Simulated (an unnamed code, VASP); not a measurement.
# ZrSe2: VASP beside the unnamed code, part 2 of 2

Wanted: the spread between two codes on one cell, functional and k mesh. The cell is taken from a series of runs on this material, whose earlier steps may have relaxed, scaled, displaced or heated it; both programs get it as it stands.

VASP 6.6.1 and the unnamed code.

So far: Starting point; the unnamed code: zone-centre phonons, PBE, pair 1; VASP: zone-centre phonons, PBE, pair 1.

## 3. VASP: zone-centre phonons, PBE, pair 1 (continued)

Level of this step: PBE; plane waves and PAW (Zr_sv, Se) (VASP).

Numbers of over 12 decimals in the logs are rounded to 6 here.

OUTCAR, selected parts (step 3):

```text
ion  position               nearest neighbor table
   1  0.000  0.000  0.334-   2 2.70   3 2.70   3 2.70   2 2.70   3 2.70   2 2.70
   2  0.333  0.667  0.387-   1 2.70   1 2.70   1 2.70
   3  0.667  0.333  0.281-   1 2.70   1 2.70   1 2.70

  LATTYP: Found a hexagonal cell.
 ALAT       =     3.7988919932
 C/A-ratio  =     7.8778759843

 Subroutine GETGRP returns: Found 12 space group operations
 (whereof  6 operations were pure point group operations)

The static configuration has the point symmetry C_3v.
 The point group associated with its full space group is D_3d.

 Found     19 irreducible k-points:

   k-points           NKPTS =     19   k-points in BZ     NKDIM =     19   number of bands    NBANDS=     18

   dimension x,y,z NGX =    28 NGY =   28 NGZ =  224
   dimension x,y,z NGXF=    56 NGYF=   56 NGZF=  448

   ENCUT  =  500.0 eV  36.75 Ry    6.06 a.u.   6.93  6.93 54.56*2*pi/ulx,y,z

   NELECT =      24.0000    total number of electrons

 k-points in reciprocal lattice and weights: Automatic mesh
   0.00000000  0.00000000  0.00000000       0.007
   0.08333333  0.00000000  0.00000000       0.042
   0.16666667  0.00000000  0.00000000       0.042
   0.25000000  0.00000000  0.00000000       0.042
   0.33333333  0.00000000  0.00000000       0.042
   0.41666667 -0.00000000  0.00000000       0.042
   0.50000000  0.00000000  0.00000000       0.021
   0.08333333  0.08333333  0.00000000       0.042
   0.16666667  0.08333333  0.00000000       0.083
[...]
0.33333333  0.25000000  0.00000000       0.083
   0.33333333  0.33333333  0.00000000       0.014

 average (electrostatic) potential at core
       1 -88.0446       2 -61.1102       3 -61.1102

  Total        0.0406613      0.0406613      0.0420270      0.0000000      0.0000000     -0.0000000
  in kB        0.1741733      0.1741733      0.1800233      0.0000000      0.0000000     -0.0000000
  external PRESSURE =       0.1761233 kB  Pullay stress =       0.0000000 kB

  energy-cutoff  :      500.00
  volume of cell :      374.03
      direct lattice vectors                 reciprocal lattice vectors
     3.798891993  0.000000000  0.000000000     0.263234649  0.151978595  0.000000000
    -1.899445997  3.289936972  0.000000000     0.000000000  0.303957191  0.000000000
     0.000000000  0.000000000 29.927200000     0.000000000  0.000000000  0.033414419

 POSITION                                       TOTAL-FORCE (eV/Angst)
 -----------------------------------------------------------------------------------
      0.00000      0.00000     10.00000         0.000000     -0.000000     -0.000000
     -0.00000      2.19329     11.58229         0.000000     -0.000000      0.016435
      1.89945      1.09665      8.41771        -0.000000      0.000000     -0.016435
 -----------------------------------------------------------------------------------
    total drift:                               -0.000000      0.000000      0.000005

 Eigenvectors and eigenvalues of the dynamical matrix
 ----------------------------------------------------

   1 f  =    7.473053 THz    46.954574 2PiTHz  249.274203 cm-1    30.906048 meV
             X         Y         Z           dx          dy          dz
      0.000000  0.000000 10.000000    -0.000000    0.000000   -0.795985
     -0.000000  2.193291 11.582286    -0.000000    0.000000    0.428023
      1.899446  1.096646  8.417714     0.000000   -0.000000    0.428023

   2 f  =    5.503956 THz    34.582373 2PiTHz  183.592198 cm-1    22.762521 meV
             X         Y         Z           dx          dy          dz
      0.000000  0.000000 10.000000    -0.000000    0.000000    0.000000
     -0.000000  2.193291 11.582286    -0.000000    0.000000    0.707107
      1.899446  1.096646  8.417714     0.000000   -0.000000   -0.707107

   3 f  =    4.194424 THz    26.354340 2PiTHz  139.910909 cm-1    17.346734 meV
             X         Y         Z           dx          dy          dz
      0.000000  0.000000 10.000000    -0.000000    0.000000    0.000000
     -0.000000  2.193291 11.582286     0.000001   -0.707107    0.000000
      1.899446  1.096646  8.417714    -0.000001    0.707107   -0.000000

   4 f  =    4.194424 THz    26.354340 2PiTHz  139.910909 cm-1    17.346734 meV
             X         Y         Z           dx          dy          dz
      0.000000  0.000000 10.000000    -0.000000    0.000000    0.000000
     -0.000000  2.193291 11.582286    -0.707107   -0.000001   -0.000000
      1.899446  1.096646  8.417714     0.707107    0.000001    0.000000

   5 f  =    2.990106 THz    18.787388 2PiTHz   99.739192 cm-1    12.366078 meV
             X         Y         Z           dx          dy          dz
      0.000000  0.000000 10.000000     0.000000   -0.805079   -0.000000
     -0.000000  2.193291 11.582286    -0.000000    0.419432   -0.000000
      1.899446  1.096646  8.417714    -0.000000    0.419432   -0.000000

   6 f  =    2.990106 THz    18.787388 2PiTHz   99.739192 cm-1    12.366078 meV
             X         Y         Z           dx          dy          dz
      0.000000  0.000000 10.000000    -0.805079   -0.000000    0.000000
     -0.000000  2.193291 11.582286     0.419432    0.000000    0.000000
      1.899446  1.096646  8.417714     0.419432    0.000000    0.000000

   7 f/i=    0.002000 THz     0.012568 2PiTHz    0.066721 cm-1     0.008272 meV
             X         Y         Z           dx          dy          dz
      0.000000  0.000000 10.000000     0.000000   -0.000000    0.605316
     -0.000000  2.193291 11.582286     0.000000   -0.000000    0.562847
      1.899446  1.096646  8.417714     0.000000   -0.000000    0.562847

   8 f/i=    0.044581 THz     0.280111 2PiTHz    1.487064 cm-1     0.184372 meV
             X         Y         Z           dx          dy          dz
      0.000000  0.000000 10.000000     0.592976    0.015066   -0.000000
     -0.000000  2.193291 11.582286     0.569094    0.014459   -0.000000
      1.899446  1.096646  8.417714     0.569094    0.014459   -0.000000

   9 f/i=    0.044581 THz     0.280111 2PiTHz    1.487064 cm-1     0.184372 meV
             X         Y         Z           dx          dy          dz
      0.000000  0.000000 10.000000     0.015066   -0.592976   -0.000000
     -0.000000  2.193291 11.582286     0.014459   -0.569094   -0.000000
      1.899446  1.096646  8.417714     0.014459   -0.569094   -0.000000

 ELASTIC MODULI CONTR FROM IONIC RELAXATION (kBar)
 Direction    XX          YY          ZZ          XY          YZ          ZX
 --------------------------------------------------------------------------------
 XX         -75.4041    -49.2354   -114.1898      0.0000     41.1804     -0.0000
 YY         -49.2354    -75.4041   -114.1898     -0.0000    -41.1804      0.0000
 ZZ        -114.1898   -114.1898   -209.2326     -0.0000     -0.0000      0.0000
 XY           0.0000     -0.0000     -0.0000    -13.0844     -0.0000     37.6358
 YZ          41.1804    -41.1804     -0.0000     -0.0000   -129.6068      0.0000
 ZX          -0.0000      0.0000      0.0000     37.6358      0.0000   -108.2552
 --------------------------------------------------------------------------------
```

## 4. Differences

Known differences besides the potentials themselves: fixed occupations in the unnamed code, narrow Gaussian smearing in VASP; the unnamed code cuts the interaction across the vacuum, VASP repeats the sheet without a dipole correction; the data sets hold 44 valence electrons in the unnamed code (on its PAW soft_1 files) and 24 in VASP; the cutoff is 420 eV in the unnamed code and 500 eV in VASP. Total energies have different zeros and are not compared.

Both answers:

| quantity | unnamed code | VASP | difference |
| --- | --- | --- | --- |
| optical mode 1 to 2 (cm⁻¹) | 97.2 | 99.7 | -2.56 % |
| optical mode 3 to 4 (cm⁻¹) | 139.4 | 139.9 | -0.35 % |
| optical mode 5 (cm⁻¹) | 183.3 | 183.6 | -0.18 % |
| optical mode 6 (cm⁻¹) | 249.0 | 249.3 | -0.10 % |

Modes are paired by rising frequency, not by their patterns, so a pair may set unlike modes beside each other; they are those without the splitting of longitudinal modes. Where the cell holds vacuum, a pressure given here is an average over it and none of the material.

## 5. The unnamed code: zone-centre phonons, PBE, pair 2

Second derivatives magnify differences that forces hide, and they need a tight electronic threshold.

The cell is taken from a series of runs on this material, whose earlier steps may have relaxed, scaled, displaced or heated it; both programs get it as it stands.

Input file input.yaml:

```yaml
crystal:
  lattice:
    - [3.8368809132, 0.0, 0.0]
    - [-1.9184404566, 3.2899369724, 0.0]
    - [0.0, 0.0, 29.9272]
  atoms:
    - { symbol: Zr, position: [0.0, 0.0, 0.3341441899] }
    - { symbol: Se, position: [0.3340949312, 0.6681898623, 0.3867275643] }
    - { symbol: Se, position: [0.6659050688, 0.3318101377, 0.2815608155] }
  periodic: [true, true, false]
kpoints:
  mp_grid: { grid: [12, 12, 1] }
hamiltonian:
  xc: pbe
  pseudopotentials: { kind: paw, paw: { folder: soft_1 } }
scf:
  occupations: { method: fixed }
output:
  eigenvalues: true
phonons:
  method: dfpt
```

Command:

```console
$ dft run input.yaml --threads 4 --pin off --max-ram 16384MiB --backend cpu --events-out ev --progress --plain --runs-dir out
```

Log:

```text
[...]
Crystal: 3 atoms, lattice volume = 377.774 Å³
Basis set: ecut = 420 eV, 7365 PW (Γ), exchange–correlation on 54×54×432 points (8 copies of the dense FFT grid, shifted against one another)
Bands: 27, of which v1, the nominal top of the filled ones, is band 22 counted from 1 (21 counted from 0)
Symmetry: 4 space group operations
[...]
k-point 2: bands = [... 18 lower, -8.0633, -7.1931, -6.3521, -6.3014, -4.5313, -3.8259, -3.4507, -2.0378, ... 1 higher]
  k-point 42: bands = [... 18 lower, -8.2347, -7.9125, -7.8764, -7.0454, -3.9693, -3.5169, -3.0033, -1.7942, ... 1 higher]
[...]
ASR residual: 7.843e-5 → 0.000e0 eV/Å²; symmetrization residual: 1.373e-5 eV/Å²
[...]
ASR residual per site (eV/Å²): 7.84e-5 3.97e-5 3.85e-5
  Γ frequencies (cm⁻¹): 0.00 0.00 0.00 96.67 97.09 138.98 139.63 181.78 246.21
[...]
[key lines of the parts left out:]
SCF converged after 11 iterations
Free energy (F): -15126.104399 eV
Fermi energy:    -5.640725 eV
```

Elapsed: 51 s, on 4 threads of AMD EPYC 9R45 (Zen 5), shared host; peak memory 1.8 GiB.

## 6. VASP: zone-centre phonons, PBE, pair 2

The same cell, functional and mesh now go to VASP, with its own data sets.

Input file INCAR:

```
SYSTEM = ZrSe2
PREC = Accurate
ENCUT = 500
EDIFF = 1E-08
NELM = 120
ISMEAR = 0
SIGMA = 0.01
LREAL = .FALSE.
ALGO = Normal
GGA = PE
NBANDS = 18
LASPH = .TRUE.
LORBIT = 11
LWAVE = .FALSE.
LCHARG = .FALSE.
ISIF = 2
IBRION = 8
GGA_COMPAT = .FALSE.
EFERMI = MIDGAP
NELMDL = -8
KPAR = 2
```

Input file POSCAR:

```
ZrSe2
1.0
    3.8368809132      0.0000000000      0.0000000000
   -1.9184404566      3.2899369724      0.0000000000
    0.0000000000      0.0000000000     29.9272000000
Zr Se
1 2
Direct
    0.0000000000      0.0000000000      0.3341441899
    0.3340949312      0.6681898623      0.3867275643
    0.6659050688      0.3318101377      0.2815608155
```

Input file KPOINTS:

```
Automatic mesh
0
Gamma
12 12 1
0 0 0
```

Potentials, in the order of the species: Zr_sv and Se (PBE family, release 64).

Command:

```console
$ mpirun -np 2 vasp_std
```

Log:

```text
[... set-up lines as in an earlier step ...]
 entering main loop
       N       E                     dE             d eps       ncg     rms          rms(c)
DAV:   1     0.164816016259E+03    0.16482E+03   -0.95216E+03  1988   0.922E+02
DAV:   2    -0.145410430347E+00   -0.16496E+03   -0.16048E+03  2126   0.206E+02
DAV:   3    -0.204853022899E+02   -0.20340E+02   -0.20285E+02  2772   0.666E+01
DAV:   4    -0.213065929981E+02   -0.82129E+00   -0.81963E+00  2324   0.110E+01
[...]
DAV:  26    -0.195926254792E+02   -0.13600E-06    0.62764E-10  1494   0.927E-05    0.308E-05
DAV:  27    -0.195926255223E+02   -0.43041E-07    0.12011E-09  1344   0.527E-05    0.764E-06
DAV:  28    -0.195926255318E+02   -0.95306E-08    0.13868E-09  1222   0.207E-05
   1 F= -.19592626E+02 E0= -.19592626E+02  d E =0.000000E+00
 Linear response reoptimize wavefunctions to high precision
DAV:   1    -0.195926255350E+02   -0.32387E-08    0.14034E-09  1380   0.124E-05
DAV:   2    -0.195926255350E+02    0.54570E-11    0.14117E-09  1056   0.383E-06
[...]
RMM:  15    -0.806301652596E-01   -0.17369E-07    0.11976E-07  4116   0.694E-05    0.316E-06
RMM:  16    -0.806301644090E-01    0.85052E-09   -0.21011E-07  4096   0.502E-05    0.241E-06
RMM:  17    -0.806301631760E-01    0.12331E-08    0.85536E-09  4000   0.404E-05    0.696E-07
 first order change of Fermi-energy  -0.68062E-01
 force on displaced ion       2 direction 2 :  -0.000  -3.366  -0.100
 Linear response progress:
  Degree of freedom:   6/  6
       N       E                     dE             d eps       ncg     rms          rms(c)
RMM:   1    -0.122814822504E+00   -0.12281E+00   -0.95213E-03  3929   0.129E+00
RMM:   2    -0.115218422761E+00    0.75964E-02   -0.69599E-03  3043   0.391E-01    0.147E-01
RMM:   3    -0.115287793791E+00   -0.69371E-04   -0.73037E-04  3100   0.134E-01    0.102E-01
RMM:   4    -0.115420491497E+00   -0.13270E-03   -0.27516E-04  3426   0.691E-02    0.309E-02
[...]
RMM:  17    -0.115436903509E+00   -0.32706E-07   -0.12742E-07  3802   0.558E-05    0.320E-06
RMM:  18    -0.115436915776E+00   -0.12267E-07   -0.13490E-07  3727   0.460E-05    0.148E-06
RMM:  19    -0.115436919116E+00   -0.33396E-08   -0.70614E-08  3835   0.388E-05    0.878E-07
 first order change of Fermi-energy  -0.16113E+00
 force on displaced ion       2 direction 3 :   0.000  -0.082  -8.042
 Linear response finished
```

OUTCAR, selected parts (step 6):

```text
  Total       -0.4509647     -0.0603035      0.0412273      0.0000000      0.0015095      0.0000000
  in kB       -1.9125866     -0.2557531      0.1748490      0.0000000      0.0064021      0.0000000
  external PRESSURE =      -0.6644969 kB  Pullay stress =       0.0000000 kB

 POSITION                                       TOTAL-FORCE (eV/Angst)
 -----------------------------------------------------------------------------------
      0.00000      0.00000     10.00000         0.000000      0.000000      0.000000
      0.00000      2.19830     11.57367        -0.000000      0.000414      0.016198
      1.91844      1.09163      8.42633         0.000000     -0.000414     -0.016198
 -----------------------------------------------------------------------------------
    total drift:                               -0.000000     -0.000000     -0.000002

[... 2 further parts left out ...]
```

## 7. Side by side

What differs besides the data sets and the points named for the pairs above, as far as they apply: the data sets hold 44 valence electrons in the unnamed code (on its PAW soft_1 files) and 24 in VASP. Total energies have different zeros and are not compared.

Compared:

| quantity | unnamed code | VASP | difference |
| --- | --- | --- | --- |
| optical mode 1 (cm⁻¹) | 96.7 | 99.3 | -2.61 % |
| optical mode 2 (cm⁻¹) | 97.1 | 100.4 | -3.34 % |
| optical mode 3 (cm⁻¹) | 139.0 | 139.6 | -0.41 % |
| optical mode 4 (cm⁻¹) | 139.6 | 140.1 | -0.33 % |
| optical mode 5 (cm⁻¹) | 181.8 | 182.1 | -0.18 % |
| optical mode 6 (cm⁻¹) | 246.2 | 246.4 | -0.09 % |

Modes are paired by rising frequency, not by their patterns, so a pair may set unlike modes beside each other; they are those without the splitting of longitudinal modes. Where the cell holds vacuum, a pressure given here is an average over it and none of the material.

## 8. Summary of results

```
r.m.s. difference of the optical zone-centre modes, each program's sorted by frequency (zone-centre phonons, PBE, pair 1) : 1.5 cm⁻¹
difference in optical mode 1 to 2 (zone-centre phonons, PBE, pair 1)                                                      : -2.6 %
r.m.s. difference of the optical zone-centre modes, each program's sorted by frequency (zone-centre phonons, PBE, pair 2) : 1.8 cm⁻¹
difference in optical mode 2 (zone-centre phonons, PBE, pair 2)                                                           : -3.3 %
```

**Reading.** The r.m.s. difference of the optical zone-centre modes, each program's sorted by frequency is 1.5 cm⁻¹ (zone-centre phonons, PBE, pair 1). The data sets hold unlike numbers of valence electrons (44 in the unnamed code and 24 in VASP), so part of the differences may come from the potentials. Among the rows given in per cent, the largest difference of the zone-centre phonons, PBE, pair 1 pair is in optical mode 1 to 2, -2.6 %. Among the rows given in per cent, the largest difference of the zone-centre phonons, PBE, pair 2 pair is in optical mode 2, -3.3 %. Such differences can come from data sets, numerical settings and the points named under the comparisons, not from the functional's error against experiment.

[Lines on the potential files, build, host, timing and source positions are cut from VASP's logs without a mark.]

[Logs are printed without paths, hosts, clocks, repeated set-up lines and the standing remarks that a program may print on its own settings, such as how far it seeks lower states.]

[Hosts, paths, dates, database ids (printed as entryN), source tags and the programs' standing remarks are cut or masked in the printed files.]

[VASP runs that did not converge can be left out without a line of their own.]
